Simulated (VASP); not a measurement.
# NaBeH3 in VASP: a series of runs, part 2 of 2

VASP 6.6.1.

**4. Single point, PBEsol**

Input file INCAR:

```
PREC = Accurate
ENCUT = 520
EDIFF = 1E-7
ISMEAR = 0
SIGMA = 0.1
LREAL = F
LASPH = T
NELM = 100
ALGO = Normal
ISIF = 2
LWAVE = F
LCHARG = F
GGA = PS
NBANDS = 23
```

Input file KPOINTS:

```
Automatic mesh
0
Gamma
  4 4 1
```

Input file POSCAR:

```
NaBeH3
1.0
    3.2726920000      0.0000000000      0.0000000000
    0.0022710000      3.2642090000      0.0000000000
    0.0000000000      0.0000000000     18.3239250000
Na Be H
2 2 6
Direct
    0.4798666852      0.5222977450      0.1327509799
    0.5127132638      0.5276984409      0.3094499677
    0.9654282030      0.9638237012      0.0552435682
    0.0161841041      0.9728807193      0.2192673240
    0.5494982482      1.0121000218      0.0494370065
    0.4641739183      0.0879484126      0.2133791750
    0.1162913013      0.4545965041      0.0555515262
   -0.0297369643      0.5886945352      0.2229117943
    0.9077753014      1.0132246434      0.1470376025
   -0.0885359863      0.0524059581      0.3368491194
```

Potentials or basis: VASP PAW PBE potentials, release 64 (Na_pv, Be, H).

Launch:

```bash
$ cat potpaw_PBE.64/Na_pv/POTCAR potpaw_PBE.64/Be/POTCAR potpaw_PBE.64/H/POTCAR > POTCAR
$ mpirun -np 1 vasp_std > vasp.out
```

OUTCAR:

```text
PREC = Accurate
   ENCUT = 520
   EDIFF = 1E-7
   ISMEAR = 0
   LREAL = F
   LASPH = T
   NELM = 100
   ISIF = 2
   GGA = PS

 ion  position               nearest neighbor table
   1  0.480  0.522  0.133-   3 2.57
   2  0.513  0.528  0.309-
   3  0.965  0.964  0.055-   5 1.37   1 2.57
   4  0.016  0.973  0.219-   8 1.26   9 1.38   6 1.52
   5  0.549  0.012  0.049-   3 1.37
   6  0.464  0.088  0.213-   4 1.52
   7  0.116  0.455  0.056-
   8  0.970  0.589  0.223-   4 1.26
   9  0.908  0.013  0.147-   4 1.38
  10  0.911  0.052  0.337-

  LATTYP: Found a simple monoclinic cell.
 ALAT       =     3.2642097900
 B/A-ratio  =     5.6135868032
 C/A-ratio  =     1.0025985493
 COS(beta)  =    -0.0006957273

  Lattice vectors:

 A1 = (   0.0022710000,   3.2642090000,   0.0000000000)
 A2 = (   0.0000000000,   0.0000000000, -18.3239250000)
 A3 = (  -3.2726920000,   0.0000000000,   0.0000000000)
[... 181 lines left out ...]
 fundamental gap:      1.6641373058
 Fermi energy:        -1.7327876560

 k-point     1 :       0.0000    0.0000    0.0000
  band No.  band energies     occupation
      1     -25.2938      2.00000
      2     -25.2492      2.00000
      3     -25.2412      2.00000
      4     -24.5441      2.00000
      5     -24.4505      2.00000
      6     -24.4393      2.00000
[... 249 lines left out ...]
     22       7.4882      0.00000
     23       7.9557      0.00000

------------------------ aborting loop because EDIFF is reached ----------------------------------------

  FORCE on cell =-STRESS in cart. coord.  units (eV):
  Direction    XX          YY          ZZ          XY          YZ          ZX
  --------------------------------------------------------------------------------------
  -------------------------------------------------------------------------------------
  Total        2.8079178      3.3560231      2.3734904      0.0402392     -1.7417688      1.9536156
  in kB       22.9822941     27.4684359     19.4265848      0.3293508    -14.2560596     15.9899862
  external PRESSURE =      23.2924382 kB  Pullay stress =       0.0000000 kB

 VOLUME and BASIS-vectors are now :
 -----------------------------------------------------------------------------
  energy-cutoff  :      520.00
  volume of cell :      195.75
      direct lattice vectors                 reciprocal lattice vectors
     3.272692000  0.000000000  0.000000000     0.305558849 -0.000212586  0.000000000
     0.002271000  3.264209000  0.000000000     0.000000000  0.306352933  0.000000000
     0.000000000  0.000000000 18.323925000     0.000000000  0.000000000  0.054573461

 POSITION                                       TOTAL-FORCE (eV/Angst)
 -----------------------------------------------------------------------------------
      1.57164      1.70489      2.43252         0.506047     -0.146999      0.709873
      1.67915      1.72252      5.67034        -0.459941      0.099723      0.718740
      3.16174      3.14612      1.01228         1.149671      0.320750      0.948602
      0.05518      3.17569      4.01784         0.084563      2.493080      1.240455
      1.79837      0.03950      0.90588        -0.722345     -0.279615     -0.541040
      1.51930      0.28708      3.90994        -0.233199     -0.562703      0.598725
      0.38162      1.48390      1.01792        -1.345370      0.485464     -0.847026
      3.17671      1.92162      4.08462        -0.070470     -2.266107      0.220833
      2.97090      0.04317      2.69431         0.484631      0.053666     -2.195434
      2.98306      0.17106      6.17240         0.606413     -0.197260     -0.853726
 -----------------------------------------------------------------------------------
    total drift:                               -0.000374      0.000937      0.000074

  FREE ENERGIE OF THE ION-ELECTRON SYSTEM (eV)
  ---------------------------------------------------
  free  energy   TOTEN  =       -29.0395711776 eV

  energy  without entropy=      -29.0395711776  energy(sigma->0) =      -29.03957118
```

stdout:

```text
POSCAR found type information on POSCAR NaBeH
 POSCAR found :  3 types and      10 ions
 scaLAPACK will be used
 -----------------------------------------------------------------------------
|                                                                             |
|                                                                             |
|     You enforced a specific xc type in the INCAR file but a different       |
|     I HOPE YOU KNOW WHAT YOU ARE DOING!                                     |
|                                                                             |
 -----------------------------------------------------------------------------

 LDA part: xc-table for (Slater+PW92), standard interpolation
 POSCAR, INCAR and KPOINTS ok, starting setup
 FFT: planning ... GRIDC
 FFT: planning ... GRID_SOFT
 FFT: planning ... GRID
 WAVECAR not read
 entering main loop
```

Run time: 29 s. Hardware: 1 thread of Intel Xeon 6975P-C (Granite Rapids), shared host; peak memory 0.27 GiB.

What came out:

- Free energy: -29.0396 eV
- Largest force: 2.786 eV/Å
- Band gap on the k mesh: 1.66 eV, indirect (least direct gap 2.39 eV)

Forces on the atoms (eV/Å):
```
Na   0.506 -0.147  0.710
Na  -0.460  0.100  0.719
Be   1.150  0.321  0.949
Be   0.085  2.493  1.240
H   -0.722 -0.280 -0.541
H   -0.233 -0.563  0.599
H   -1.345  0.485 -0.847
H   -0.070 -2.266  0.221
H    0.485  0.054 -2.195
H    0.606 -0.197 -0.854
```

Caveat: the k mesh is coarse (spacing up to 0.48 Å⁻¹), so the values aren't converged; the PAW data sets were made with another functional, which shifts forces and pressure a little.

**5. Molecular dynamics, PBEsol**

Input file INCAR:

```
  PREC = Accurate
  ENCUT = 520
  EDIFF = 1E-5
  ISMEAR = 0
  SIGMA = 0.1
  LREAL = F
  LASPH = T
  NELM = 80
  ALGO = Fast
  ISIF = 2
  LWAVE = F
  LCHARG = F
  GGA = PS
  NBANDS = 23
  IBRION = 0
  NSW = 30
  POTIM = 0.25
  TEBEG = 2000.0
  TEEND = 2000.0
  ISYM = 0
  NELMIN = 4
  RANDOM_SEED = 824162 0 0
  MDALGO = 3
  LANGEVIN_GAMMA = 10 10 10
```

Input file KPOINTS:

```
regular mesh
0
Gamma
  4 4 1
```

Input file POSCAR:

```
NaBeH3
1.0
    3.2726920000      0.0000000000      0.0000000000
    0.0022710000      3.2642090000      0.0000000000
    0.0000000000      0.0000000000     18.3239250000
Na Be H
2 2 6
Direct
    0.4717570000      0.5226110000      0.1350380000
    0.4975470000      0.5194730000      0.3099410000
    0.9921460000      0.9677810000      0.0491840000
    0.0169990000      0.9999050000      0.2257120000
    0.5198210000      0.9624090000      0.0454860000
    0.4893010000      0.0184430000      0.2180270000
    0.0413430000      0.5006430000      0.0440070000
    0.0448500000      0.4942600000      0.2267660000
    0.9769450000      0.9437110000      0.1323470000
    0.0041000000      0.0144130000      0.3132920000
```

Launch:

```bash
$ cat potpaw_PBE.64/Na_pv/POTCAR potpaw_PBE.64/Be/POTCAR potpaw_PBE.64/H/POTCAR > POTCAR
$ mpirun -np 1 vasp_std > vasp.out
```

Wall time 3.5 min (1 thread of Intel Xeon 6975P-C (Granite Rapids), shared host); peak memory 0.34 GiB.

The path:
```tsv
step	potential energy change (eV)	largest force (eV/Å)	pressure (GPa)	volume (Å³)	temperature (K)
1	0.0000	0.8366	0.53	195.75	2212
2	0.0090	0.8203	0.60	195.75	2216
3	0.0298	0.8052	0.67	195.75	2261
4	0.0643	0.9376	0.79	195.75	2288
5	0.1117	1.2015	0.88	195.75	2267
6	0.1721	1.5180	1.04	195.75	2260
7	0.2464	1.8909	1.17	195.75	2205
8	0.3339	2.3067	1.33	195.75	2057
9	0.4333	2.7706	1.49	195.75	1912
10	0.5407	3.2514	1.66	195.75	1782
11	0.6514	3.7211	1.81	195.75	1642
12	0.7608	4.1741	1.97	195.75	1509
13	0.8620	4.5731	2.10	195.75	1401
14	0.9570	4.9317	2.20	195.75	1283
15	1.0408	5.2272	2.31	195.75	1179
16	1.1076	5.4307	2.37	195.75	1134
17	1.1526	5.5187	2.41	195.75	1110
18	1.1756	5.4810	2.41	195.75	1100
19	1.1861	5.3755	2.41	195.75	1133
20	1.1755	5.1618	2.36	195.75	1197
21	1.1549	4.8851	2.31	195.75	1242
22	1.1268	4.5590	2.24	195.75	1248
23	1.0899	4.1856	2.16	195.75	1214
24	1.0480	3.7916	2.06	195.75	1221
25	1.0065	3.3851	1.97	195.75	1223
26	0.9687	2.9914	1.85	195.75	1223
27	0.9296	2.6011	1.76	195.75	1244
28	0.8948	2.2349	1.64	195.75	1253
29	0.8682	2.1234	1.55	195.75	1306
30	0.8442	2.1566	1.44	195.75	1349
```

Caveat: the k mesh is coarse (spacing up to 0.48 Å⁻¹), so the values aren't converged; the PAW data sets were made with another functional, which shifts forces and pressure a little.
